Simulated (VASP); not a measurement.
Consider the following.

```
Mg
1.0
    1.60520    -2.78029     0.00000
    1.60520     2.78029     0.00000
    0.00000     0.00000     5.11355
Mg
2
Direct
  0.33333   0.66667   0.25000
  0.66667   0.33333   0.75000
```

All values below come from PBE GGA, VASP's PBE PAW potentials (set 64) (plane waves; VASP). Settings: 480 eV cut-off, 18×18×10 Γ-centred mesh, first-order Methfessel-Paxton smearing of 0.10 eV, potentials Mg.

Each row applies one change to this cell, which was relaxed at other settings and keeps the small stress of the first row; at a fixed cut-off the stress holds a Pulay part, so it need not integrate to ΔE exactly. Stress is in GPa, positive when the cell is compressed.

```json
[
 {"change": "none", "ΔE (meV/atom)": "0.0", "σxx": "-0.14", "σyy": "-0.14", "σzz": "0.46", "largest shear component, with its sign (GPa)": "0.00", "largest force (eV/Å)": "0.000"},
 {"change": "isotropic strain of +0.5 %", "ΔE (meV/atom)": "0.5", "σxx": "-0.66", "σyy": "-0.66", "σzz": "-0.10", "largest shear component, with its sign (GPa)": "0.00", "largest force (eV/Å)": "0.000"},
 {"change": "isotropic strain of -0.5 %", "ΔE (meV/atom)": "0.7", "σxx": "0.42", "σyy": "0.42", "σzz": "1.05", "largest shear component, with its sign (GPa)": "0.00", "largest force (eV/Å)": "0.000"},
 {"change": "isotropic strain of +1.0 %", "ΔE (meV/atom)": "2.0", "σxx": "-1.15", "σyy": "-1.15", "σzz": "-0.62", "largest shear component, with its sign (GPa)": "0.00", "largest force (eV/Å)": "0.000"},
 {"change": "isotropic strain of -1.0 %", "ΔE (meV/atom)": "2.7", "σxx": "1.02", "σyy": "1.02", "σzz": "1.68", "largest shear component, with its sign (GPa)": "0.00", "largest force (eV/Å)": "0.000"},
 {"change": "isotropic strain of +1.5 %", "ΔE (meV/atom)": "4.7", "σxx": "-1.60", "σyy": "-1.60", "σzz": "-1.11", "largest shear component, with its sign (GPa)": "0.00", "largest force (eV/Å)": "0.000"},
 {"change": "isotropic strain of -1.5 %", "ΔE (meV/atom)": "5.9", "σxx": "1.66", "σyy": "1.66", "σzz": "2.36", "largest shear component, with its sign (GPa)": "0.00", "largest force (eV/Å)": "0.000"},
 {"change": "isotropic strain of +2.0 %", "ΔE (meV/atom)": "8.3", "σxx": "-2.03", "σyy": "-2.03", "σzz": "-1.56", "largest shear component, with its sign (GPa)": "0.00", "largest force (eV/Å)": "0.000"},
 {"change": "isotropic strain of -2.0 %", "ΔE (meV/atom)": "10.5", "σxx": "2.33", "σyy": "2.33", "σzz": "3.08", "largest shear component, with its sign (GPa)": "0.00", "largest force (eV/Å)": "0.000"},
 {"change": "isotropic strain of +2.5 %", "ΔE (meV/atom)": "13.0", "σxx": "-2.42", "σyy": "-2.42", "σzz": "-1.99", "largest shear component, with its sign (GPa)": "0.00", "largest force (eV/Å)": "0.000"},
 {"change": "isotropic strain of -2.5 %", "ΔE (meV/atom)": "16.6", "σxx": "3.06", "σyy": "3.06", "σzz": "3.85", "largest shear component, with its sign (GPa)": "0.00", "largest force (eV/Å)": "0.000"},
 {"change": "isotropic strain of +3.0 %", "ΔE (meV/atom)": "18.5", "σxx": "-2.79", "σyy": "-2.79", "σzz": "-2.38", "largest shear component, with its sign (GPa)": "0.00", "largest force (eV/Å)": "0.000"},
 {"change": "isotropic strain of -3.0 %", "ΔE (meV/atom)": "24.1", "σxx": "3.83", "σyy": "3.83", "σzz": "4.66", "largest shear component, with its sign (GPa)": "0.00", "largest force (eV/Å)": "0.000"}
]
```

Failed runs are left out, and for metals the shear rows, which the mesh's noise covers.

The compound is Mg in the hcp structure.
